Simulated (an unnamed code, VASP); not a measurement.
# YZr (YZr in the Bh ordering): VASP beside the unnamed code

Aim: how closely do two programs agree when they are given the same cell, functional and k mesh? The cell is generated by rule, not measured, and may not be a known phase. The cell is taken from a series of runs on this material, whose earlier steps may have relaxed, scaled, displaced or heated it; both programs get it as it stands.

Program: the unnamed code. Level of theory: plane waves, with VASP 6.6.1 beside it; PBEsol. Results are calculated unless marked as measured.

The structure was built from a prototype and need not be the compound's stable phase.

## Step 1: Set-up

Symmetry: P-6m2, No. 187, hexagonal system. Conventional cell: a = 3.357 Å, b = 3.357 Å, c = 5.334 Å, α = 90.00°, β = 90.00°, γ = 120.00°. Nearest to Y lie 6 Zr at 3.30 Å and 6 Y at 3.36 Å. Zr has 6 Y at 3.30 Å and 6 Zr at 3.36 Å nearest. Farther neighbours are not listed.

## Step 2: unnamed code: relaxation of cell and atoms, PBEsol

The unnamed code runs on its default PAW (the set named soft_2) files.

The relaxed volume is the usual yardstick between codes: in a stiff, nearly cubic crystal its relative difference is about their pressure difference at one cell divided by the bulk modulus.

The input, input.yaml:

```yaml
crystal:
  lattice:
    - [3.3573815524, 2.838e-06, 0.0]
    - [-1.678693234, 2.9075762956, 0.0]
    - [0.0, 0.0, 5.33373034]
  atoms:
    - { symbol: "Y", position: [0.3333333333, 0.6666666667, 0.25] }
    - { symbol: Zr, position: [0.6666666667, 0.3333333333, 0.75] }
kpoints:
  mp_grid: { grid: [12, 12, 6] }
hamiltonian:
  xc: pbesol
scf:
  occupations: { method: methfessel_paxton, width: 0.2 }
output:
  forces: true
  stress: true
  eigenvalues: true
  write_density: true
  write_potential: true
  elf: true
  volumetric_format: npy
relax:
  adjacent_minimum: "off"
  f_tol: 0.001
  max_steps: 60
  cell: { stress_tol: 0.01 }
```

The run is started by

```console
$ dft run input.yaml --threads 4 --pin off --max-ram 8192MiB --backend cpu --events-out ev --progress --plain --runs-dir out
```

Numbers of over 12 decimals in the logs are rounded to 6 here.

Output:

```text
Engine: dft, aarch64-unknown-linux-gnu
Pseudopotentials: kind: paw
Pseudopotential: Y, paw, valence charge 11, recommended cutoff 420 eV (normal), Y.paw
Pseudopotential: Zr, paw, valence charge 12, recommended cutoff 420 eV (normal), Zr.paw
Functional definition: PBEsol
  exchange = pbesol_x
  correlation = pbesol_c
Crystal: 2 atoms, lattice volume = 52.067 Å³
Basis set: ecut = 420 eV, 1013 PW (Γ), exchange–correlation on 48×48×72 points (8 copies of the dense FFT grid, shifted against one another)
Bands: 16, of which v1, the nominal top of the filled ones, is band 12 counted from 1 (11 counted from 0)
Symmetry: 12 space group operations
Space group: P-6m2 (ITA 187), of the structure as read, at distance tolerance 3.7e-5 Å
k-points: 76 of 864 (time reversal used)
Non-local potential: Y, projectors of the file, l = 0: 3, l = 1: 2, l = 2: 2, l = 3: 1
Non-local potential: Zr, projectors of the file, l = 0: 3, l = 1: 2, l = 2: 2, l = 3: 2
PAW form: soft (Blöchl's): semilocal exchange-correlation on the pseudo side does not see the compensation charge
PAW frozen core: Y, regenerated for the run's functional, and the local potential with it (the file was generated under x = pbe(κ = 0.804, μ = 0.219515), c = pbe(β = 0.066725))
PAW frozen core: Zr, regenerated for the run's functional, and the local potential with it (the file was generated under x = pbe(κ = 0.804, μ = 0.219515), c = pbe(β = 0.066725))
PAW one-centre angular grid: Y, 590 points (default); XC on 64 Gauss nodes
PAW one-centre angular grid: Zr, 590 points (default); XC on 64 Gauss nodes
Initial density: superposition of atomic densities (neutral atoms: chi_scale 0, normalization atom), corrected by the library's trained network
Initial wavefunctions: pseudopotential atomic-orbital guess
Functional: x = pbesol(κ = 0.804, μ = 0.123457), c = pbesol(β = 0.046)
SCF iter   1: F=—  HF=-7923.473104 eV  |F-HF|=—  |Δ(HF+E_count)|=         —  Δρ=3.50e-3  dr2=5.38e-3  ethr=1.77e-3  ⟨swp⟩=4.9  Hψ=5082  notcnv=0
preconditioner: auto → Kerker (q_TF=auto, 2.381 Å⁻¹)  [metal: Δε(μ)=0.004 eV  Ē_g=3.098 eV  σ=0.200 eV  W_gap=0.02  n_scr=10 (ndim 8)  ℏωp=13.6 eV  f_vac=0.000  D(μ)=3.42/eV (n_scr^D=34)]
SCF iter   2: F=—  HF=-7923.472050 eV  |F-HF|=—  |Δ(HF+E_count)|=   1.05e-3  S|Δr|=    0.00e0  Δρ=2.01e-3  dr2=1.37e-3  ethr=2.34e-5  ⟨swp⟩=2.5  Hψ=2382  notcnv=0
SCF iter   3: F=—  HF=-7923.471938 eV  |F-HF|=—  |Δ(HF+E_count)|=   1.12e-4  S|Δr|=    0.00e0  Δρ=4.49e-4  dr2=1.67e-4  ethr=5.96e-6  ⟨swp⟩=1.1  Hψ=1240  notcnv=0
SCF iter   4: F=—  HF=-7923.471910 eV  |F-HF|=—  |Δ(HF+E_count)|=   2.76e-5  S|Δr|=    0.00e0  Δρ=1.24e-4  dr2=5.89e-6  ethr=7.24e-7  ⟨swp⟩=1.9  Hψ=1359  notcnv=0
SCF iter   5: F=—  HF=-7923.471918 eV  |F-HF|=—  |Δ(HF+E_count)|=   8.11e-6  S|Δr|=    0.00e0  Δρ=2.53e-5  dr2=2.85e-7  ethr=2.56e-8  ⟨swp⟩=2.8  Hψ=2191  notcnv=0
SCF iter   6: F=-7923.471918 eV  HF=-7923.471918 eV  |F-HF|=4.83e-8  |Δ(HF+E_count)|=   3.62e-8  S|Δr|=    0.00e0  Δρ=1.06e-5  dr2=7.16e-8  ethr=4.35e-10  ⟨swp⟩=7.8  Hψ=7124  notcnv=0
the search or the solves at the SCF's close seem to have found levels that the self-consistency loop had missed (the run counts 1). By its estimate they hold under 1e-12 electrons; where the run keeps them, the occupations were computed again with them
SCF 1 converged in 6 iterations: F = -7923.471918 eV  dr2 = 7.16e-8
  greatest PAW one-centre occupation: 0.997 electrons in one spin orbital (limit 2), on the Zr atom at site 1 (counted from 0), in its partial waves of l = 0
relax step   1: F+E_penalty+E_count = -7923.47191803 eV  Δ(F+E_penalty+E_count) = +0.000e0 eV  max|allowed force component| = 1.850e-17 eV/Å  Δτ_max = 0.0000 Å  P = -0.012 GPa  Ω = 52.067 Å³  (6 SCF iters, dr2 threshold 1.00e-7 eV, accepted)
[...]
relax step   2: F+E_penalty+E_count = -7923.47192532 eV  Δ(F+E_penalty+E_count) = -7.296e-6 eV  max|allowed force component| = 7.401e-17 eV/Å  Δτ_max = 0.0000 Å  P = +0.012 GPa  Ω = 52.053 Å³  energy of the carried Pulay correction = +6.887e-7 eV  (4 SCF iters, dr2 threshold 8.10e-9 eV, accepted)
[...]
relax step   3: F+E_penalty+E_count = -7923.47192491 eV  Δ(F+E_penalty+E_count) = +4.141e-7 eV  max|allowed force component| = 2.776e-17 eV/Å  Δτ_max = 0.0000 Å  P = -0.008 GPa  Ω = 52.071 Å³  energy of the carried Pulay correction = -8.915e-8 eV  (4 SCF iters, dr2 threshold 5.83e-10 eV, accepted)
[...]
relax step   4: F+E_penalty+E_count = -7923.47192548 eV  Δ(F+E_penalty+E_count) = -5.670e-7 eV  max|allowed force component| = 3.701e-17 eV/Å  Δτ_max = 0.0000 Å  P = -0.000 GPa  Ω = 52.063 Å³  energy of the carried Pulay correction = +2.342e-7 eV  (4 SCF iters, dr2 threshold 2.54e-10 eV, accepted)
[...]
relax step   5: F+E_penalty+E_count = -7923.47192496 eV  Δ(F+E_penalty+E_count) = +5.206e-7 eV  max|allowed force component| = 4.163e-17 eV/Å  Δτ_max = 0.0000 Å  P = +0.000 GPa  Ω = 52.063 Å³  stress off target by 1.77e-5 GPa  SCF on the basis re-selected at this cell (its energy is not comparable with the rows above)  (5 SCF iters)
basis re-selected at this cell: Δ(F+E_penalty+E_count) = +5.206e-7 eV, ΔP = +0.000 GPa vs the last step (what re-selecting the basis moved, of the pressure what is left beyond the Pulay correction that the steps carried, after the strain that the cell walked since its last selection, with what the two solves' SCF thresholds leave and, on support functions, any second-order correction that the steps lacked; it is no m [...]
SCF converged after 5 iterations
Stability not checked: this state was not tested for a lower state beside it, because cold or Methfessel-Paxton smearing, or corrected tetrahedra, fill the levels in a way that the test cannot read (fill_not_monotonic; see scf.lower_state_search)
Free energy (F): -7923.471925 eV
Harris-Foulkes:  -7923.471925 eV  (|F-HF|=0.00e0)
Internal energy: -7923.465010 eV  (E = F + TS)
E sigma→0 (E₀):  -7923.470196 eV
Entropy (-TS):   -0.006915 eV (-3.457 meV/atom)
Fermi energy:    12.012662 eV
--- Per-component energies (eV) ---
  E_band       = -206.333759
  E_kinetic    = 638.597480
  E_local      = -1213.681396  (includes V_loc(G=0)·N_el)
  E_nonlocal   = 134.597685
  E_hartree    = 379.610749
  E_xc         = -332.042061
  E_vxc        = -388.358142  (∫ρ·V_xc dr)
  E_paw        = -5673.857280  (= ΣΔE_a)
  E_vpaw       = -136.710915  (= ΣTr[D̂ρ^β])
  E_aug_tail   = 0.000026  (compensation charges beyond the density's cutoff)
  E_ewald      = -1857.004706
  E_core_change = 0.314493  (= ΣΔE_core)
  E_smearing   = -0.006915  (= −TS)
  E_closure    = -0.000000  (closes the sum)
  Σ components = -7923.471925   (vs F -7923.471925, Δ=0.00e0)
--- Forces (eV/Å), atoms counted from 1 ---
  atom   1  Y     -0.00000000    -0.00000000     0.00000000
  atom   2  Zr     0.00000000     0.00000000     0.00000000
  max |Σ_I F_I| component: 4.63e-17 eV/Å
--- Stress (GPa, compression-positive) ---
        0.000018       0.000000       0.000000
       -0.000000       0.000018       0.000000
        0.000000       0.000000      -0.000010
  P = ⅓ Tr σ = 0.0000 GPa (0.000 kbar)
--- Band table (eV; the first three rows and the last of 76) ---
  k-point 0: bands = [... 8 lower, 6.9374, 9.6309, 13.2232, 13.2232, 13.4143, 13.7143, 14.5064, 14.5064]
  k-point 1: bands = [... 8 lower, 7.1554, 9.5840, 13.0123, 13.1557, 13.1557, 13.6190, 14.1150, 14.1150]
  k-point 2: bands = [... 8 lower, 7.7554, 9.2933, 12.4648, 13.0754, 13.0754, 13.2811, 13.7776, 13.7776]
  k-point 75: bands = [... 8 lower, 11.1663, 11.2130, 11.2324, 11.3643, 12.1654, 12.7772, 14.6589, 14.6776]
--- Relaxed structure (4 steps of the walk, 4 accepted, 1 SCFs on fresh bases) ---
  F+E_penalty+E_count = -7923.47192496 eV   max|allowed force component| = 4.163e-17 eV/Å   (the final SCF, on the basis selected at the relaxed cell)
  cell:  # Å, volume = 52.0632 Å³
    - [3.358368, 2.8388455397835457e-6, 0.0]
    - [-1.679187, 2.908431, 0.0]
    - [0.0, 0.0, 5.330196]
  atoms:
    - { symbol: Y, position: [0.333333, 0.666667, 0.25] }
    - { symbol: Zr, position: [0.666667, 0.333333, 0.750000] }
```

Elapsed: 8.3 s, on 4 threads of Arm Neoverse V1, shared host; peak memory 0.43 GiB.

In the SCF lines HF is the Harris–Foulkes energy and dr2 the Hartree energy of the density residual, in eV; the loop may stop once dr2 is under the threshold and the program's other checks hold. Hψ counts applications of the Hamiltonian.

## Step 3: VASP: relaxation of cell and atoms, PBEsol

The same cell, functional, mesh and smearing now go to VASP, with its own data sets.

Lines of VASP's logs that name or quote its potential files are left out.

The input, INCAR:

```
SYSTEM = YZr
PREC = Accurate
ENCUT = 500
EDIFF = 1E-07
NELM = 120
ISMEAR = 1
SIGMA = 0.2
LREAL = .FALSE.
ALGO = Normal
GGA = PS
NBANDS = 17
LASPH = .TRUE.
LORBIT = 11
LWAVE = .FALSE.
LCHARG = .FALSE.
ISIF = 3
IBRION = 2
NSW = 80
EDIFFG = -0.005
GGA_COMPAT = .FALSE.
NELMIN = 4
KPAR = 2
```

The input, POSCAR:

```
YZr
1.0
    3.3573820000      0.0000030000      0.0000000000
   -1.6786930000      2.9075760000      0.0000000000
    0.0000000000      0.0000000000      5.3337300000
Y Zr
1 1
Direct
    0.3333331348      0.6666666667      0.2500000937
    0.6666664681      0.3333333334      0.7500000937
```

The input, KPOINTS:

```
Automatic mesh
0
Gamma
12 12 6
0 0 0
```

Potentials, in the order of the species: Y_sv and Zr_sv (PBE family, release 64).

The run is started by

```console
$ mpirun -np 2 vasp_std
```

Output:

```text
[banner, memory and clock lines left out]
running    2 mpi-ranks, on    1 nodes
 distrk:  each k-point on    1 cores,    2 groups
 distr:  one band on    1 cores,    1 groups

 POSCAR found type information on POSCAR Y Zr
 POSCAR found :  2 types and       2 ions
|                                                                             |
|               ----> ADVICE to this user running VASP <----                  |
|                                                                             |
|     You enforced a specific xc type in the INCAR file but a different       |
|     [... a line on the potential file left out ...]
|     I HOPE YOU KNOW WHAT YOU ARE DOING!                                     |
|                                                                             |

 LDA part: xc-table for (Slater+PW92), standard interpolation
 POSCAR, INCAR and KPOINTS ok, starting setup
 FFT: planning ... GRIDC
 FFT: planning ... GRID_SOFT
 FFT: planning ... GRID
 WAVECAR not read
 entering main loop
       N       E                     dE             d eps       ncg     rms          rms(c)
DAV:   1     0.147947809764E+03    0.14795E+03   -0.11822E+04  2584   0.125E+03
DAV:   2    -0.576102885399E+01   -0.15371E+03   -0.15165E+03  3234   0.333E+02
DAV:   3    -0.160818263832E+02   -0.10321E+02   -0.10243E+02  4708   0.586E+01
DAV:   4    -0.163186589928E+02   -0.23683E+00   -0.23657E+00  3033   0.903E+00
DAV:   5    -0.163243222729E+02   -0.56633E-02   -0.56623E-02  4051   0.100E+00    0.318E+01
DAV:   6    -0.157931601125E+02    0.53116E+00   -0.17383E+00  3468   0.718E+00    0.157E+01
DAV:   7    -0.157867760656E+02    0.63840E-02   -0.22831E+00  3502   0.526E+00    0.907E+00
DAV:   8    -0.156753169752E+02    0.11146E+00   -0.90192E-01  3859   0.308E+00    0.196E+00
DAV:   9    -0.156707938112E+02    0.45232E-02   -0.48344E-02  2952   0.177E+00    0.303E-01
DAV:  10    -0.156703044329E+02    0.48938E-03   -0.62288E-03  4113   0.371E-01    0.771E-02
DAV:  11    -0.156703021510E+02    0.22819E-05   -0.30677E-04  3237   0.975E-02    0.226E-02
DAV:  12    -0.156703054145E+02   -0.32635E-05   -0.79611E-06  3353   0.264E-02    0.602E-03
DAV:  13    -0.156703051220E+02    0.29249E-06   -0.82283E-07  3063   0.472E-03    0.336E-03
DAV:  14    -0.156703050848E+02    0.37251E-07   -0.58235E-08  1599   0.222E-03
   1 F= -.15670305E+02 E0= -.15667995E+02  d E =-.156703E+02
 curvature:   0.00 expect dE= 0.000E+00 dE for cont linesearch  0.000E+00
 trial: gam= 0.00000 g(F)=  0.112E-41 g(S)=  0.877E-04 ort = 0.000E+00 (trialstep = 0.100E+01)
 search vector abs. value=  0.877E-04
 bond charge predicted
       N       E                     dE             d eps       ncg     rms          rms(c)
DAV:   1    -0.156714237783E+02   -0.11187E-02   -0.30918E-02  3167   0.148E+00    0.278E-01
DAV:   2    -0.156705098066E+02    0.91397E-03   -0.39076E-03  3204   0.449E-01    0.111E-01
DAV:   3    -0.156702943089E+02    0.21550E-03   -0.15606E-03  4006   0.179E-01    0.104E-01
DAV:   4    -0.156702756636E+02    0.18645E-04   -0.35644E-04  4057   0.832E-02    0.493E-02
DAV:   5    -0.156703040123E+02   -0.28349E-04   -0.18050E-05  3384   0.268E-02    0.259E-02
DAV:   6    -0.156703270612E+02   -0.23049E-04   -0.60394E-05  4229   0.318E-02    0.754E-03
DAV:   7    -0.156703271959E+02   -0.13477E-06   -0.71701E-07  3102   0.585E-03    0.504E-03
DAV:   8    -0.156703280241E+02   -0.82820E-06   -0.23617E-07  2252   0.469E-03    0.940E-04
DAV:   9    -0.156703281401E+02   -0.11597E-06   -0.25295E-08  1430   0.142E-03    0.316E-04
DAV:  10    -0.156703281568E+02   -0.16665E-07   -0.10755E-08  1407   0.637E-04
   2 F= -.15670328E+02 E0= -.15668004E+02  d E =-.230720E-04
 trial-energy change:   -0.000023  1 .order   -0.000023   -0.000088    0.000042
 step:   0.6775(harm=  0.6775)  dis= 0.00000  next Energy=   -15.670335 (dE=-0.297E-04)
 bond charge predicted
       N       E                     dE             d eps       ncg     rms          rms(c)
DAV:   1    -0.156704494626E+02   -0.12132E-03   -0.32179E-03  3154   0.477E-01    0.896E-02
DAV:   2    -0.156703569733E+02    0.92489E-04   -0.41058E-04  3179   0.145E-01    0.359E-02
DAV:   3    -0.156703355134E+02    0.21460E-04   -0.16372E-04  4016   0.577E-02    0.339E-02
DAV:   4    -0.156703329257E+02    0.25878E-05   -0.37488E-05  4034   0.271E-02    0.160E-02
DAV:   5    -0.156703345755E+02   -0.16499E-05   -0.18779E-06  3365   0.869E-03    0.835E-03
DAV:   6    -0.156703352320E+02   -0.65644E-06   -0.62699E-06  4225   0.103E-02    0.241E-03
DAV:   7    -0.156703351989E+02    0.33129E-07   -0.66342E-08  1709   0.188E-03
   3 F= -.15670335E+02 E0= -.15668015E+02  d E =-.301141E-04
 curvature:  -0.34 expect dE=-0.384E-06 dE for cont linesearch -0.169E-07
 trial: gam=-0.01092 g(F)=  0.997E-40 g(S)=  0.113E-05 ort = 0.209E-05 (trialstep = 0.936E+00)
 search vector abs. value=  0.110E-05
 reached required accuracy - stopping structural energy minimisation
```

Hardware: 2 MPI ranks of Intel Xeon Platinum 8488C (Sapphire Rapids), shared host.

OUTCAR, selected parts (step 3):

```text
ion  position               nearest neighbor table
   1  0.333  0.667  0.250-   2 3.30   2 3.30   2 3.30   2 3.30   2 3.30   2 3.30
   2  0.667  0.333  0.750-   1 3.30   1 3.30   1 3.30   1 3.30   1 3.30   1 3.30

  LATTYP: Found a hexagonal cell.
 ALAT       =     3.3573820000
 C/A-ratio  =     1.5886574718

 Subroutine GETGRP returns: Found 12 space group operations
 (whereof  6 operations were pure point group operations)

The static configuration has the point symmetry C_3v.
 The point group associated with its full space group is D_3h.

 Found     76 irreducible k-points:

   k-points           NKPTS =     76   k-points in BZ     NKDIM =     76   number of bands    NBANDS=     17

   dimension x,y,z NGX =    24 NGY =   24 NGZ =   40
   dimension x,y,z NGXF=    48 NGYF=   48 NGZF=   80

   ENCUT  =  500.0 eV  36.75 Ry    6.06 a.u.   6.12  6.12  9.72*2*pi/ulx,y,z

   NELECT =      23.0000    total number of electrons

 k-points in reciprocal lattice and weights: Automatic mesh
   0.00000000  0.00000000  0.00000000       0.001
   0.08333333  0.00000000  0.00000000       0.007
   0.16666667  0.00000000  0.00000000       0.007
   0.25000000  0.00000000  0.00000000       0.007
   0.33333333  0.00000000  0.00000000       0.007
   0.41666667  0.00000000  0.00000000       0.007
   0.50000000  0.00000000  0.00000000       0.003
   0.08333333  0.08333333  0.00000000       0.007
   0.16666667  0.08333333  0.00000000       0.014
[...]
0.33333333  0.25000000  0.50000000       0.014
   0.33333333  0.33333333  0.50000000       0.002

 average (electrostatic) potential at core
       1 -33.9848       2 -77.5921

 E-fermi :   5.7834

 k-point     1 :       0.0000    0.0000    0.0000
  band No.  band energies     occupation
    ...
      6     -16.2218      2.00000
      7     -15.8446      2.00000
      8     -15.8446      2.00000
      9       0.6706      2.00000
     10       3.3849      2.00000
     11       6.9955     -0.00000
     12       6.9955     -0.00000
     13       7.1906     -0.00000
     14       7.4811     -0.00000
     15       8.2806     -0.00000
    ...

 k-point     2 :       0.0833    0.0000    0.0000
  band No.  band energies     occupation
    ...
      6     -16.2167      2.00000
      7     -15.9037      2.00000
      8     -15.8574      2.00000
      9       0.8541      2.00000
     10       3.5541      2.00000
     11       6.6847     -0.00000
     12       6.8692     -0.00000
     13       7.1526     -0.00000
     14       7.6206     -0.00000
     15       8.1477     -0.00000
    ...

 k-point     3 :       0.1667    0.0000    0.0000
  band No.  band energies     occupation
    ...
      6     -16.2027      2.00000
      7     -16.0618      2.00000
      8     -15.8920      2.00000
      9       1.3715      2.00000
     10       3.9885      2.00000
     11       6.1541     -0.02491
     12       6.1748     -0.01832
     13       7.4354     -0.00000
     14       7.6114     -0.00000
     15       7.8256     -0.00000
    ...

  Total        0.0031312      0.0031312     -0.0052339      0.0000000      0.0000000      0.0000000
  in kB        0.0965102      0.0965102     -0.1613187      0.0000000      0.0000000      0.0000000
  external PRESSURE =       0.0105672 kB  Pullay stress =       0.0000000 kB

  energy-cutoff  :      500.00
  volume of cell :       51.98
      direct lattice vectors                 reciprocal lattice vectors
     3.355952220  0.000002998  0.000000000     0.297977867  0.172037931  0.000000000
    -1.677978109  2.906337775  0.000000000    -0.000000307  0.344075452  0.000000000
     0.000000000  0.000000000  5.329567856     0.000000000  0.000000000  0.187632474

 POSITION                                       TOTAL-FORCE (eV/Angst)
 -----------------------------------------------------------------------------------
     -0.00000      1.93756      1.33239        -0.000000     -0.000000      0.000000
      1.67797      0.96878      3.99718         0.000000      0.000000     -0.000000
 -----------------------------------------------------------------------------------
    total drift:                                0.001665      0.000012      0.000008

  FREE ENERGIE OF THE ION-ELECTRON SYSTEM (eV)
  ---------------------------------------------------
  free  energy   TOTEN  =       -15.6703351989 eV

  energy  without entropy=      -15.6633757355  energy(sigma->0) =      -15.66801538

 reached required accuracy - stopping structural energy minimisation

 total charge
# of ion       s       p       d       f       tot
--------------------------------------------------
    1        2.306   6.305   1.110   0.018   9.739
    2        2.231   5.944   1.583   0.000   9.758
--------------------------------------------------
tot          4.536  12.249   2.693   0.018  19.497

[... 3 further parts left out ...]
```

CONTCAR:

```
YZr
   1.00000000000000
     3.3559522196130178    0.0000029984283156    0.0000000000000000
    -1.6779781092094836    2.9063377754182556    0.0000000000000000
     0.0000000000000000    0.0000000000000000    5.3295678556092616
  Y               Zr
     1     1
Direct
     0.3333331348000002    0.6666666667000030    0.2500000937000024
     0.6666664680999972    0.3333333333999988    0.7500000937000024
```

## Step 4: Comparison

Known differences besides the potentials themselves: the cutoff is 420 eV in the unnamed code and 500 eV in VASP; the unnamed code makes its cores anew for this functional, VASP keeps those of its PBE data sets; the unnamed code adds a Pulay correction to the stress that steers its cell, VASP none. Total energies have different zeros and are not compared.

The two programs side by side:

| quantity | unnamed code | VASP | difference |
| --- | --- | --- | --- |
| volume (Å³) | 52.06 | 51.98 | +0.16 % |
| edge a after relaxation, in the typed setting (Å) | 3.358 | 3.356 | +0.07 % |
| edge c after relaxation, in the typed setting (Å) | 5.330 | 5.330 | +0.01 % |

[end of part 1 of 2]

[Lines on the potential files, build, host, timing and source positions are cut from VASP's logs without a mark.]

[Logs are printed without paths, hosts, clocks, repeated set-up lines and the standing remarks that a program may print on its own settings, such as how far it seeks lower states.]

[Hosts, paths, dates, database ids (printed as entryN), source tags and the programs' standing remarks are cut or masked in the printed files.]

[VASP runs that did not converge can be left out without a line of their own.]
